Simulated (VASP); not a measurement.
# ThAs (P-6m2) in VASP: single point with PBEsol

Aim: the single point of ThAs with PBEsol.

Everything below comes from runs of VASP 6.6.1. Logs are shortened: lines on timing, memory, paths and dates and some standing lists are left out, and cuts for length are marked.

## Step 1: The cell of the first run

The structure is hexagonal, space group P-6m2 (No. 187). The conventional cell has a = 3.915 Å, b = 3.915 Å, c = 3.830 Å, α = 90.00°, β = 90.00°, γ = 120.00°. Th (site symmetry -6m2) has 6 As at 2.96 Å and 8 Th at 3.83 to 3.92 Å within 4.0 Å. As (site symmetry -6m2) has 6 Th at 2.96 Å and 8 As at 3.83 to 3.92 Å within 4.0 Å.

## Step 2: Single point, PBEsol (25.42 Å³/atom)

The input, INCAR:

```
ALGO = Normal ; EDIFF = 1E-6
ENCUT = 600 ; GGA = PS
GGA_COMPAT = F ; ISIF = 2
ISMEAR = 0 ; LASPH = T
LCHARG = F ; LMAXMIX = 6
LREAL = F ; LWAVE = F
NBANDS = 20 ; NELM = 200
PREC = Accurate ; SIGMA = 0.05
```

The input, KPOINTS:

```
k-points
0
Gamma
  10 10 8
```

The input, POSCAR:

```
ThAs
1.0
    3.9151017102      0.0000000000      0.0000000000
   -1.9575508551      3.3905775394      0.0000000000
    0.0000000000      0.0000000000      3.8303975066
Th As
1 1
Direct
    0.0000000000      0.0000000000      0.0000000000
    0.6666666667      0.3333333333      0.5000000000
```

Potentials or basis: VASP PAW PBE potentials, release 64 (Th, As_d).

Run with:

```sh
$ cat potpaw_PBE.64/Th/POTCAR potpaw_PBE.64/As_d/POTCAR > POTCAR
$ mpirun -np 1 vasp_std > vasp.out
```

OUTCAR:

```text
EDIFF = 1E-6
   ENCUT = 600
   GGA = PS
   ISIF = 2
   ISMEAR = 0
   LASPH = T
   LREAL = F
   NELM = 200
   PREC = Accurate

 ion  position               nearest neighbor table
   1  0.000  0.000  0.000-   2 2.96   2 2.96   2 2.96   2 2.96   2 2.96   2 2.96
   2  0.667  0.333  0.500-   1 2.96   1 2.96   1 2.96   1 2.96   1 2.96   1 2.96

  LATTYP: Found a hexagonal cell.
 ALAT       =     3.9151017102
 C/A-ratio  =     0.9783647502

  Lattice vectors:

 A1 = (   3.9151017102,   0.0000000000,   0.0000000000)
 A2 = (  -1.9575508551,   3.3905775394,   0.0000000000)
 A3 = (   0.0000000000,   0.0000000000,   3.8303975066)

Analysis of symmetry for initial positions (statically):
=====================================================================
 Subroutine PRICEL returns:
 Original cell was already a primitive cell.

 Routine SETGRP: Setting up the symmetry group for a
 hexagonal supercell.

 Subroutine GETGRP returns: Found 12 space group operations
 (whereof 12 operations were pure point group operations)
 out of a pool of 24 trial point group operations.

The static configuration has the point symmetry D_3h.

Analysis of symmetry for dynamics (positions and initial velocities):
=====================================================================
 Subroutine PRICEL returns:
 Original cell was already a primitive cell.

 Routine SETGRP: Setting up the symmetry group for a
 hexagonal supercell.

 Subroutine GETGRP returns: Found 12 space group operations
 (whereof 12 operations were pure point group operations)
 out of a pool of 24 trial point group operations.

The dynamic configuration has the point symmetry D_3h.

 Subroutine INISYM returns: Found 12 space group operations
 (whereof 12 operations are pure point group operations),
 and found     1 'primitive' translations

----------------------------------------------------------------------------------------

                                     Primitive cell

  volume of cell :      50.8464
[... 72 lines left out ...]
   number of dos      NEDOS =    301   number of ions     NIONS =      2
   total plane-waves  NPLWV =  32768
   dimension x,y,z NGX =    32 NGY =   32 NGZ =   32
   dimension x,y,z NGXF=    64 NGYF=   64 NGZF=   64
   ions per type =               1   1
   NGX,Y,Z   is equivalent  to a cutoff of  13.59, 13.59, 13.89 a.u.
   NGXF,Y,Z  is equivalent  to a cutoff of  27.18, 27.18, 27.78 a.u.
 SYSTEM =  unknown system
   PREC   = accura    normal or accurate (medium, high low for compatibility)
   ISTART =      0    job   : 0-new  1-cont  2-samecut
   ICHARG =      2    charge: 1-file 2-atom 10-const
   ISPIN  =      1    spin polarized calculation?
   LNONCOLLINEAR =      F non collinear calculations
   LSORBIT =      F    spin-orbit coupling
   LASPH  =      T    aspherical Exc in radial PAW
   ENCUT  =  600.0 eV  44.10 Ry    6.64 a.u.   7.82  7.82  7.65*2*pi/ulx,y,z
   NELM   =    200;   NELMIN=  2; NELMDL= -5     # of ELM steps
   EDIFF  = 0.1E-05   stopping-criterion for ELM
   LREAL  =      F    real-space projection
   EDIFFG = 0.1E-04   stopping-criterion for IOM
   NSW    =      0    number of steps for IOM
   IBRION =     -1    ionic relax: 0-MD 1-quasi-New 2-CG
   NFREE  =      0    steps in history (QN), initial steepest desc. (CG)
   ISIF   =      2    stress and relaxation
   ISYM   =      2    0-nonsym 1-usesym 2-fastsym
   POTIM  = 0.5000    time-step for ionic-motion
   TEBEG  =    0.0;   TEEND  =   0.0 temperature during run
   PSTRESS=    0.0 pullay stress
   NELECT =      27.0000    total number of electrons
   NUPDOWN=      -1.0000    fix difference up-down
   EMIN   =  10.00;   EMAX   =-10.00  energy-range for DOS
   EFERMI =   0.00;   METHOD = LEGACY
   ISMEAR =     0;   SIGMA  =   0.05  broadening in eV -4-tet -1-fermi 0-gaus
   EFERMI_NEDOS =   21; number of points for ismear=-14 and -15
   IALGO  =     38    algorithm
   IMIX   =      4    mixing-type and parameters
     AMIX     =   0.40;   BMIX     =  1.00
     AMIX_MAG =   1.60;   BMIX_MAG =  1.00
  volume/ion in A,a.u.               =      25.42       171.56
  Fermi-wavevector in a.u.,A,eV,Ry     =   1.325692  2.505194 23.911677  1.757459
  Thomas-Fermi vector in A             =   2.455134
   LORBIT       =      0    0 simple, 1 ext, 2 COOP (PROOUT), +10 PAW based schemes
   GGA     = PS    functional components
   LHFCALC =     F    Hartree Fock is set to
   AEXX    =    0.0000 exact exchange contribution
   IVDW    =     0    specifies the selected vdW correction
   LEPSILON=     F    determine dielectric tensor
   LRPA    =     F    only Hartree local field effects (RPA)
 non-spin polarized calculation
 Gauss-broadening in eV      SIGMA  =   0.05
  energy-cutoff  :      600.00
  volume of cell :       50.85
 maximum number of plane-waves:      1722
 NGX is ok and might be reduce to    32
   NGX = 15   NGY = 15   NGZ = 15

 number of electron      26.9999998 magnetization

 Free energy of the ion-electron system (eV)
  ---------------------------------------------------
  ext. energy  EPLUGINS =         0.00000000
  ---------------------------------------------------
  free energy    TOTEN  =       -15.47416289 eV

  energy without entropy =      -15.47129926  energy(sigma->0) =      -15.47273107

 E-fermi :   6.2620     XC(G=0): -11.1387

 val. band max:        6.2608924142   @ k =   0.3000   0.0000   0.3750
 cond. band min:       6.2671218742   @ k =   0.3000   0.2000   0.1250
 fundamental gap:      0.0062294600
 Fermi energy:         6.2620190315

 k-point     1 :       0.0000    0.0000    0.0000
  band No.  band energies     occupation
      1     -33.2302      2.00000
      2     -28.4556      2.00000
      3     -28.4556      2.00000
      4     -28.4478      2.00000
      5     -28.4316      2.00000
      6     -28.4316      2.00000
[... 541 lines left out ...]
     19       9.0047      0.00000
     20       9.2177      0.00000

 [... further k-points ...]
[... 5 lines left out ...]
  --------------------------------------------------------------------------------------
  -------------------------------------------------------------------------------------
  Total        1.3667870      1.3667870      1.3689069      0.0000000      0.0000000      0.0000000
  in kB       43.0676181     43.0676181     43.1344152      0.0000000      0.0000000      0.0000000
  external PRESSURE =      43.0898838 kB  Pullay stress =       0.0000000 kB

 VOLUME and BASIS-vectors are now :
 -----------------------------------------------------------------------------
  energy-cutoff  :      600.00
  volume of cell :       50.85
      direct lattice vectors                 reciprocal lattice vectors
     3.915101710  0.000000000  0.000000000     0.255421206  0.147467502  0.000000000
    -1.957550855  3.390577539  0.000000000     0.000000000  0.294935004  0.000000000
     0.000000000  0.000000000  3.830397507     0.000000000  0.000000000  0.261069510

 POSITION                                       TOTAL-FORCE (eV/Angst)
 -----------------------------------------------------------------------------------
      0.00000      0.00000      0.00000        -0.000000      0.000000      0.000000
      1.95755      1.13019      1.91520         0.000000     -0.000000      0.000000
 -----------------------------------------------------------------------------------
    total drift:                                0.000000     -0.000000      0.000000

  FREE ENERGIE OF THE ION-ELECTRON SYSTEM (eV)
  ---------------------------------------------------
  free  energy   TOTEN  =       -15.4741628853 eV

  energy  without entropy=      -15.4712992562  energy(sigma->0) =      -15.47273107
```

stdout:

```text
POSCAR found type information on POSCAR ThAs
 POSCAR found :  2 types and       2 ions
 scaLAPACK will be used
 -----------------------------------------------------------------------------
|                                                                             |
|                                                                             |
|     You enforced a specific xc type in the INCAR file but a different       |
|     I HOPE YOU KNOW WHAT YOU ARE DOING!                                     |
|                                                                             |
 -----------------------------------------------------------------------------

 LDA part: xc-table for (Slater+PW92), standard interpolation
 POSCAR, INCAR and KPOINTS ok, starting setup
 FFT: planning ... GRIDC
 FFT: planning ... GRID_SOFT
 FFT: planning ... GRID
 WAVECAR not read
 entering main loop
```

Run time: 26 s. Hardware: 1 thread of Intel Xeon 6975P-C (Granite Rapids), shared host; peak memory 0.25 GiB.

What came out:

- Free energy: -15.4742 eV
- Pressure: 4.3 GPa
- Band gap on the k mesh: zero (an odd number of electrons rules out a gap without spin polarisation)

Levels at points of the mesh, in eV from the Fermi level:
```tsv
k point	band 10	band 11	band 12	band 13	band 14	band 15	band 16	band 17	band 18	band 19
(0.00, 0.00, 0.00)	-11.50	-1.81	-1.81	-1.70	-0.61	0.52	1.93	1.93	2.20	2.20
(0.50, 0.00, 0.00)	-9.79	-4.33	-2.35	-1.26	-0.90	1.67	1.93	1.99	2.65	2.74
(0.00, 0.00, 0.50)	-9.18	-5.28	-1.53	-1.53	0.97	0.97	1.02	1.80	1.89	1.89
(0.50, 0.00, 0.50)	-10.41	-3.66	-2.76	-2.64	1.24	1.85	2.00	2.64	2.66	2.70
```

Caveat: the cell stands under pressure; the PAW data sets were made with another functional, which shifts forces and pressure a little; spin-orbit coupling is left out, which moves the levels of the heavy elements.
